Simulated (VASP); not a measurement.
Here is the system:

```yaml
crystal:
  lattice:
    - [0.00000, 3.72973, 3.72973]
    - [3.58054, 0.00000, 3.72973]
    - [3.58054, 3.72973, 0.00000]
  atoms:
    - { symbol: K, position: [0.25000, 0.25000, 0.25000] }
    - { symbol: K, position: [0.75000, 0.75000, 0.75000] }
    - { symbol: S, position: [0.00000, 0.00000, 0.00000] }
```

All values below come from PBE GGA, VASP's PBE PAW potentials (set 64) (plane waves; VASP). Run with 480 eV cut-off, 6×6×6 Γ-centred mesh, Gaussian smearing of 0.050 eV, potentials K_sv S.

Question: What does the run give for the energy per atom (σ→0)?

Answer: 
The energy per atom (σ→0) comes out as -3.133 eV/atom.

The compound is K2S in the antifluorite structure. This cell was strained or had an atom moved on purpose.
